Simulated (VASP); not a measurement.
Wanted: the native input for a VASP 6.6.1 run.

```yaml
Task: relaxation of cell and atoms
Functional: PBE
Potentials_or_basis: VASP PAW PBE potentials, release 64 (Si, B, Br)
Cutoff: 600 eV
k_mesh: 6 × 6 × 6
Occupations: gaussian, width 0.1 eV
Spin: no spin polarisation
Dipole_correction: no
Further_INCAR_settings: ALGO = Normal; EDIFF = 1e-06; IBRION = 2; EDIFFG = -0.04; NSW = 90; ISIF = 3
```

The structure of SiBBr lies in POSCAR:

```
SiBBr
1.0
    1.7702923000      1.0220787400      4.3170337600
   -1.7702923000      1.0220787400      4.3170337600
    0.0000000000     -2.0441574700      4.3170337600
Si B Br
1 1 1
Direct
    0.0000000000      0.0000000000      0.0000000000
    0.5163071300      0.5163071300      0.5163071300
    0.7792715800      0.7792715800      0.7792715800
```

The cell was built by a generator and needn't be a form met in nature.

One way to write it, as run:

INCAR

```
  PREC = Accurate
  ENCUT = 600
  EDIFF = 1E-6
  ISMEAR = 0
  SIGMA = 0.1
  LREAL = False
  LASPH = True
  NELM = 100
  ALGO = Normal
  ISIF = 3
  LWAVE = False
  LCHARG = False
  GGA = PE
  IBRION = 2
  NSW = 90
  EDIFFG = -0.04
```

KPOINTS

```
regular mesh
0
Gamma
  6 6 6
```

Potentials or basis: VASP PAW PBE potentials, release 64 (Si, B, Br).

Command:

```sh
$ cat potpaw_PBE.64/Si/POTCAR potpaw_PBE.64/B/POTCAR potpaw_PBE.64/Br/POTCAR > POTCAR
$ mpirun -np 1 vasp_std > vasp.out
```

It gave:

| Item | Value |
| --- | --- |
| Relaxed volume | 18.18 Å³/atom |
| Relaxed cell | a = 5.489 Å, b = 5.489 Å, c = 5.489 Å, α = 37.33°, β = 37.33°, γ = 37.33° |
| Space group after relaxing (to 0.05 Å) | R3m (No. 160) |
| Energy gained by relaxing | 1872.5 meV/atom |
| Ionic steps | 20 |
| Pressure after relaxing | -0.1 GPa |
| Largest force after relaxing | 0.035 eV/Å |
| Band gap on the k mesh | none (metal or under the smearing width) |

Caveat: the volume moved by over 15 % at a fixed basis, so the end points are rough.

It took 10 min on 1 thread of Intel(R) Xeon(R) Platinum 8375C CPU @ 2.90GHz (Ice Lake), on a shared host, peak memory 0.26 GiB.
